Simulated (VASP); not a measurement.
Computed with PBE GGA, VASP's PBE PAW potentials (set 64) (plane waves; VASP).

VASP ran on this input.

POSCAR:
```
Nb
1
   -1.6836970000     1.6836970000     1.6836970000
    1.6836970000    -1.6836970000     1.6836970000
    1.6836970000     1.6836970000    -1.6836970000
Nb
1
Direct
  0.0000000000   0.0000000000   0.0000000000
```

KPOINTS:
```
Automatic mesh
0
Gamma
11 11 11
0 0 0
```

INCAR:
```
SYSTEM = Nb
PREC = Accurate; ENCUT = 300; LREAL = .FALSE.
LASPH = .TRUE.
EDIFF = 1E-8; NELM = 100; ALGO = Normal
LMAXMIX = 4
ISMEAR = -1; SIGMA = 0.1
GGA = PE
IBRION = 8; NSW = 1; ISIF = 2
LWAVE = .FALSE.; LCHARG = .FALSE.
LEPSILON = .FALSE.
```

POTCAR, in this order: Nb_sv (PBE.64 set). Program: vasp_std.

What VASP printed:

**OSZICAR**
```
       N       E                     dE             d eps       ncg     rms          rms(c)
DAV:   1     0.646653410314E+02    0.64665E+02   -0.55729E+03  1194   0.871E+02
DAV:   2    -0.784435341579E+01   -0.72510E+02   -0.70411E+02  1256   0.311E+02
DAV:   3    -0.105557129365E+02   -0.27114E+01   -0.26255E+01  1616   0.501E+01
DAV:   4    -0.106880658760E+02   -0.13235E+00   -0.13164E+00  1480   0.110E+01
DAV:   5    -0.106925466464E+02   -0.44808E-02   -0.44792E-02  1718   0.148E+00    0.697E+00
DAV:   6    -0.102574640974E+02    0.43508E+00   -0.83144E-01  1716   0.111E+01    0.242E+00
DAV:   7    -0.101998890807E+02    0.57575E-01   -0.24034E-01  1734   0.573E+00    0.911E-01
DAV:   8    -0.102015037339E+02   -0.16147E-02   -0.71886E-03  1266   0.127E+00    0.620E-02
DAV:   9    -0.102014917005E+02    0.12033E-04   -0.43339E-04  1778   0.248E-01    0.219E-02
DAV:  10    -0.102014886908E+02    0.30097E-05   -0.11375E-05  1296   0.481E-02    0.721E-03
DAV:  11    -0.102014872414E+02    0.14494E-05   -0.80450E-07  1606   0.579E-03    0.218E-03
DAV:  12    -0.102014874227E+02   -0.18132E-06   -0.28955E-08  1272   0.210E-03    0.460E-04
DAV:  13    -0.102014874892E+02   -0.66515E-07   -0.19528E-09   676   0.629E-04    0.356E-05
DAV:  14    -0.102014875040E+02   -0.14790E-07   -0.45694E-10   662   0.256E-04    0.167E-05
DAV:  15    -0.102014875082E+02   -0.41732E-08   -0.18921E-10   636   0.149E-04
   1 F= -.10201488E+02 E0= -.10174169E+02  d E =-.546378E-01
 Linear response reoptimize wavefunctions
DAV:   1    -0.102014875094E+02   -0.12685E-08   -0.84468E-11   680   0.969E-05
DAV:   2    -0.102014875094E+02    0.11369E-11   -0.54648E-11   630   0.675E-05
 Linear response DOF=           1
 Linear response progress:
  Degree of freedom:   1/  1
       N       E                     dE             d eps       ncg     rms          rms(c)
RMM:   1    -0.522546019937E+00   -0.52255E+00    0.59647E+00  2696   0.303E+01
RMM:   2    -0.428620596417E+00    0.93925E-01   -0.44638E-01  3710   0.582E+00    0.240E-01
RMM:   3    -0.427984633718E+00    0.63596E-03   -0.26669E-02  4791   0.142E+00    0.124E-01
RMM:   4    -0.427854093321E+00    0.13054E-03   -0.83756E-03  6158   0.605E-01    0.310E-02
RMM:   5    -0.427974165288E+00   -0.12007E-03   -0.72279E-04  5714   0.185E-01    0.189E-02
RMM:   6    -0.427845979741E+00    0.12819E-03   -0.30259E-04  5804   0.106E-01    0.536E-03
RMM:   7    -0.427808840022E+00    0.37140E-04   -0.10060E-04  6301   0.480E-02    0.358E-03
RMM:   8    -0.427782669219E+00    0.26171E-04   -0.38846E-05  5602   0.260E-02    0.146E-03
RMM:   9    -0.427786793896E+00   -0.41247E-05   -0.17076E-05  6293   0.137E-02    0.295E-04
RMM:  10    -0.427789554546E+00   -0.27607E-05   -0.81409E-06  6126   0.780E-03    0.648E-04
RMM:  11    -0.427790995870E+00   -0.14413E-05   -0.41937E-06  6214   0.494E-03    0.156E-04
RMM:  12    -0.427791671444E+00   -0.67557E-06   -0.42773E-06  6382   0.334E-03    0.847E-05
RMM:  13    -0.427792440472E+00   -0.76903E-06   -0.26035E-06  6173   0.245E-03    0.831E-05
RMM:  14    -0.427793451524E+00   -0.10111E-05   -0.22593E-06  5916   0.190E-03    0.825E-05
RMM:  15    -0.427795306453E+00   -0.18549E-05   -0.16904E-06  5329   0.158E-03    0.894E-05
 Linear response finished
```

### OUTCAR
```
------------------------ aborting loop because EDIFF is reached ----------------------------------------

   1 f  =    0.295043 THz     1.853809 2PiTHz    9.841569 cm-1     1.220198 meV
             X         Y         Z           dx          dy          dz
      0.000000  0.000000  0.000000     1.000000    0.000000    0.000000

   2 f  =    0.295043 THz     1.853809 2PiTHz    9.841569 cm-1     1.220198 meV
             X         Y         Z           dx          dy          dz
      0.000000  0.000000  0.000000     0.000000    1.000000    0.000000

   3 f  =    0.295043 THz     1.853809 2PiTHz    9.841569 cm-1     1.220198 meV
             X         Y         Z           dx          dy          dz
      0.000000  0.000000  0.000000     0.000000    0.000000    1.000000

 ELASTIC MODULI CONTR FROM IONIC RELAXATION (kBar)
 Direction    XX          YY          ZZ          XY          YZ          ZX
 --------------------------------------------------------------------------------
 XX           0.0000      0.0000      0.0000      0.0000      0.0000      0.0000
 YY           0.0000      0.0000      0.0000      0.0000      0.0000      0.0000
 ZZ           0.0000      0.0000      0.0000      0.0000      0.0000      0.0000
 XY           0.0000      0.0000      0.0000      0.0000      0.0000      0.0000
 YZ           0.0000      0.0000      0.0000      0.0000      0.0000      0.0000
 ZX           0.0000      0.0000      0.0000      0.0000      0.0000      0.0000
 --------------------------------------------------------------------------------
```
(Selected blocks of OUTCAR.)

### OUTCAR
```
 val. band max:       10.3827178548   @ k =  -0.1818   0.1818   0.0909

 cond. band min:      10.4344014106   @ k =  -0.4545  -0.4545   0.0909


 Fermi energy:        10.3946061980

 k-point     1 :       0.0000    0.0000    0.0000
  band No.  band energies     occupation
      1     -44.0305      2.00000
      2     -19.4581      2.00000
      3     -19.4581      2.00000
      4     -19.4581      2.00000
      5       4.6248      2.00000
      6      10.7699      0.04583
      7      10.7699      0.04583
      8      10.7699      0.04583
      9      13.4901      0.00000
     10      13.4901      0.00000

 k-point     2 :       0.0909    0.0000    0.0000
  band No.  band energies     occupation
      1     -44.0150      2.00000
      2     -19.5531      2.00000
      3     -19.4873      2.00000
      4     -19.4587      2.00000
      5       4.9397      2.00000
      6      10.5826      0.26481
      7      10.7189      0.07516
      8      11.0726      0.00227
      9      13.2299      0.00000
     10      13.4947      0.00000

 k-point     3 :       0.1818    0.0000    0.0000
  band No.  band energies     occupation
      1     -43.9742      2.00000
      2     -19.8049      2.00000
      3     -19.5660      2.00000
      4     -19.4606      2.00000
      5       5.7700      2.00000
      6      10.1230      1.87589
      7      10.4770      0.61003
      8      11.9443      0.00000
      9      12.9381      0.00000
     10      13.5398      0.00000

 k-point     4 :       0.2727    0.0000    0.0000
  band No.  band energies     occupation
      1     -43.9199      2.00000
      2     -20.1227      2.00000
      3     -19.6667      2.00000
      4     -19.4627      2.00000
      5       6.6856      2.00000
      6       9.5958      1.99932
      7      10.3324      1.30144
      8      13.0743      0.00000
      9      13.2857      0.00000
     10      13.6802      0.00000

 k-point     5 :       0.3636    0.0000    0.0000
...
```

With one atom in the cell, the three modes at Γ are rigid translations, whose frequency should be exactly zero. The 9.8 cm⁻¹ printed is numerical residue, not a vibration of Nb.

At this cut-off the stress carries a Pulay error, which pulls relaxed volumes low.

The structure comes from a computed database's Nb entry; how it stands against other phases isn't given here. The cell is bcc, was scaled from that entry and not relaxed at this level: it is stretched, with a computed pressure of about −8.8 GPa. The run is one of a series of settings (EDIFF = 1E-8, IBRION = 8, LEPSILON = .FALSE., NSW = 1 against the base run), some of them coarse on purpose.
